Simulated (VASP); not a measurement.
A convergence study with VASP on Eu (space group Im-3m): a few settings are varied, all else stays as given below, so the limit is that of these other settings.

```
CELL_PARAMETERS angstrom
     -2.27855     2.27855     2.27855
      2.27855    -2.27855     2.27855
      2.27855     2.27855    -2.27855
ATOMIC_POSITIONS crystal
  Eu 0.00000 0.00000 0.00000
```
Starting moments (μB, in the order of the record's atoms Eu): 7.0.

Level of theory: PBE GGA, VASP's PBE PAW potentials (set 64) (plane waves; VASP 6.6.1). The last row used: 300 eV cut-off, 16×16×16 Γ-centred mesh, Gaussian smearing of 0.010 eV, potentials Eu. SIGMA is the smearing width in eV, and E is the energy extrapolated to zero smearing, not the free energy.

```tsv
setting	E (eV/atom)	pressure (GPa)	moment (μB)	irreducible k-points
SIGMA = 1.0	-11.3519	-2.57	7.299	145
SIGMA = 0.5	?	?	?	145
SIGMA = 0.3	?	-3.27	?	145
SIGMA = 0.2	-11.3401	-3.27	7.361	145
SIGMA = 0.01	-11.3423	-3.51	7.307	145
```

**Question.** What belongs in the gaps?

**Answer.** 
- SIGMA = 0.5, E (eV/atom): -11.3265
- SIGMA = 0.5, pressure (GPa): -3.01
- SIGMA = 0.5, moment (μB): 7.389
- SIGMA = 0.3, E (eV/atom): -11.3335
- SIGMA = 0.3, moment (μB): 7.370

Left out are rungs that failed or repeat a setting and relaxations that didn't move; long series are thinned to 24 rows.

The structure is a typed Eu crystal (space group no. 229). The cell was not relaxed at this level. The spin order is ferromagnetic, the only one that a one-atom cell allows here; europium's real ground state is a spin spiral, which was not tried.
